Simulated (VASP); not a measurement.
# VP2 (P-3m1) in VASP: notebook, part 2 of 2

VASP 6.6.1.

### 4 Single point, PBEsol, collinear spin, typed start

This run uses another cell than the first one, of 12.53 Å³/atom, 0.960 times its volume.

The input, INCAR:

```
SYSTEM = VP2
PREC = Accurate
ENCUT = 520
EDIFF = 1E-7
ISMEAR = 0
SIGMA = 0.05
LREAL = .False.
LASPH = .True.
NELM = 150
ALGO = Normal
ISIF = 2
LWAVE = .False.
LCHARG = .False.
ISPIN = 2
MAGMOM = 0.05 0 0
LORBIT = 11
LMAXMIX = 4
GGA = PS
NBANDS = 22
```

The input, KPOINTS:

```
Automatic mesh
0
Gamma
  12 12 6
  0 0 0
```

The input, POSCAR:

```
VP2
1.0
    2.9129749660      0.0000000000      0.0000000000
   -1.4564874830      2.5227103212      0.0000000000
    0.0000000000      0.0000000000      5.1154735393
V P
1 2
Direct
    0.0000000000      0.0000000000      0.0000000000
    0.3333333333      0.6666666667      0.3225379912
    0.6666666667      0.3333333333      0.6774620088
```

Command:

```
$ cat potpaw_PBE.64/V_sv/POTCAR potpaw_PBE.64/P/POTCAR > POTCAR
$ mpirun -np 1 vasp_std > vasp.out
```

Run time: 2 min. Hardware: 1 thread of Intel Xeon Platinum 8259CL at 2.50GHz (Skylake/Cascade Lake), shared host; peak memory 0.26 GiB.

The run converged. Its results:

* Free energy: -22.4197 eV
* Pressure: 6.4 GPa
* Largest force: 0.018 eV/Å
* Band gap on the k mesh: none (metal or under the smearing width)
* Net moment: 0.00 μB per cell
* Valence electrons inside the program's atomic spheres: V 11.86; P 2.45

Forces on the atoms (eV/Å):
```
V    0.000  0.000  0.000
P    0.000  0.000  0.018
P    0.000  0.000 -0.018
```

Levels at points of the mesh, in eV from the Fermi level:
Spin up:
| k point | band 8 | band 9 | band 10 | band 11 | band 12 | band 13 | band 14 | band 15 |
| --- | --- | --- | --- | --- | --- | --- | --- | --- |
| (0.00, 0.00, 0.00) | -0.90 | -0.90 | -0.56 | 0.85 | 0.85 | 3.93 | 3.93 | 4.60 |
| (0.50, 0.00, 0.00) | -4.44 | -2.96 | -2.29 | -0.97 | -0.60 | 0.03 | 2.41 | 2.92 |
| (0.00, 0.00, 0.50) | -2.97 | -0.78 | -0.78 | 0.74 | 0.74 | 2.75 | 2.75 | 4.00 |
| (0.50, 0.00, 0.50) | -6.50 | -3.13 | -2.02 | -1.40 | 1.82 | 2.39 | 2.61 | 2.72 |
Spin down:
```tsv
k point	band 8	band 9	band 10	band 11	band 12	band 13	band 14	band 15
(0.00, 0.00, 0.00)	-0.90	-0.90	-0.56	0.85	0.85	3.93	3.93	4.60
(0.50, 0.00, 0.00)	-4.44	-2.96	-2.29	-0.97	-0.60	0.03	2.41	2.92
(0.00, 0.00, 0.50)	-2.97	-0.78	-0.78	0.74	0.74	2.75	2.75	4.00
(0.50, 0.00, 0.50)	-6.50	-3.13	-2.02	-1.40	1.82	2.39	2.61	2.72
```

Caveat: the PAW data sets were made with another functional, which shifts forces and pressure a little.

### 5 Relaxation of shape and atoms at fixed volume, PBEsol, collinear spin, typed start

This run uses another cell than the first one, of 12.53 Å³/atom, 0.960 times its volume.

The input, INCAR:

```
  PREC = Accurate
  ENCUT = 600
  EDIFF = 1E-6
  ISMEAR = 0
  SIGMA = 0.05
  LREAL = F
  LASPH = T
  NELM = 150
  ALGO = Normal
  ISIF = 4
  LWAVE = F
  LCHARG = F
  ISPIN = 2
  MAGMOM = 0.05 0 0
  LORBIT = 11
  LMAXMIX = 4
  GGA = PS
  IBRION = 2
  NSW = 60
  EDIFFG = -0.01
```

The input, KPOINTS:

```
Automatic mesh
0
Gamma
  12 12 6
```

The input, POSCAR:

```
VP2
1.0
    2.9153433149      0.0000000000      0.0000000000
   -1.4576716575      2.5247613715      0.0000000000
    0.0000000000      0.0000000000      5.1071655606
V P
1 2
Direct
    0.0000000000      0.0000000000      0.0000000000
    0.3333333333      0.6666666667      0.3206875470
    0.6666666667      0.3333333333      0.6793124530
```

Command:

```
$ cat potpaw_PBE.64/V_sv/POTCAR potpaw_PBE.64/P/POTCAR > POTCAR
$ mpirun -np 1 vasp_std > vasp.out
```

Run time: 1.9 min. Hardware: 1 thread of Intel Xeon 6975P-C (Granite Rapids), shared host; peak memory 0.25 GiB.

The run converged. Its results:

```
Free energy                                           : -22.4203 eV
Energy gained by relaxing                             : 0.7 meV/atom
Ionic steps                                           : 5
Pressure after relaxing                               : 6.3 GPa
Band gap on the k mesh                                : none (metal or under the smearing width)
Net moment                                            : 0.00 μB per cell
Valence electrons inside the program's atomic spheres : V 11.86; P 2.45
```

The path:
```tsv
step	energy change (eV)	largest force (eV/Å)	pressure (GPa)	volume (Å³)
1	0.0000	0.1630	7.07	37.59
2	-0.0017	0.0226	6.29	37.59
3	-0.0017	0.0359	6.36	37.59
4	-0.0020	0.0114	6.31	37.59
5	-0.0020	0.0001	6.29	37.59
```

Final structure:
```
V P
1.0
     2.91317    0.00000    0.00000
    -1.45658    2.52288    0.00000
     0.00000    0.00000    5.11480
V P
1 2
Direct
  0.00000 0.00000 0.00000
  0.33333 0.66667 0.32279
  0.66667 0.33333 0.67721
```

Levels at points of the mesh, in eV from the Fermi level:
Spin up:
| k point | band 8 | band 9 | band 10 | band 11 | band 12 | band 13 | band 14 | band 15 |
| --- | --- | --- | --- | --- | --- | --- | --- | --- |
| (0.00, 0.00, 0.00) | -0.90 | -0.90 | -0.56 | 0.85 | 0.85 | 3.91 | 3.91 | 4.60 |
| (0.50, 0.00, 0.00) | -4.44 | -2.96 | -2.29 | -0.97 | -0.61 | 0.03 | 2.41 | 2.92 |
| (0.00, 0.00, 0.50) | -2.96 | -0.77 | -0.77 | 0.74 | 0.74 | 2.74 | 2.74 | 4.01 |
| (0.50, 0.00, 0.50) | -6.50 | -3.13 | -2.02 | -1.40 | 1.82 | 2.38 | 2.60 | 2.73 |
Spin down:
| k point | band 7 | band 8 | band 9 | band 10 | band 11 | band 12 | band 13 | band 14 | band 15 |
| --- | --- | --- | --- | --- | --- | --- | --- | --- | --- |
| (0.00, 0.00, 0.00) | -7.34 | -0.90 | -0.90 | -0.56 | 0.85 | 0.85 | 3.91 | 3.91 | 4.60 |
| (0.50, 0.00, 0.00) | -7.23 | -4.44 | -2.96 | -2.29 | -0.97 | -0.61 | 0.03 | 2.41 | 2.92 |
| (0.00, 0.00, 0.50) | -3.62 | -2.96 | -0.77 | -0.77 | 0.74 | 0.74 | 2.74 | 2.74 | 4.01 |
| (0.50, 0.00, 0.50) | -6.77 | -6.50 | -3.13 | -2.02 | -1.40 | 1.82 | 2.38 | 2.60 | 2.73 |

Caveat: the PAW data sets were made with another functional, which shifts forces and pressure a little.

### 6 The runs side by side

```csv
task,cell,cutoff (eV),gap on the mesh (eV),pressure (GPa),moment (μB),largest force (eV/Å)
single point,"P-3m1, 13.05 Å³/atom",520,none,0.2,0.00,0.01
single point,"strain e3 = -0.01, atoms carried along",520,none,2.4,0.00,0.14
single point,"P-3m1, 12.53 Å³/atom",520,none,6.4,0.00,0.02
relaxation of shape and atoms at fixed volume,relaxed at fixed volume,600,none,6.3,0.00,-
```

Alike in all rows: level PBEsol; potentials or basis VASP PAW PBE potentials, release 64 (V_sv, P); spin collinear, typed start; k mesh 12 × 12 × 6; smearing gaussian 0.05 eV.

Caveats: the PAW data sets were made with another functional, which shifts forces and pressure a little.

Absolute energies hang on the potentials; compare differences alone.
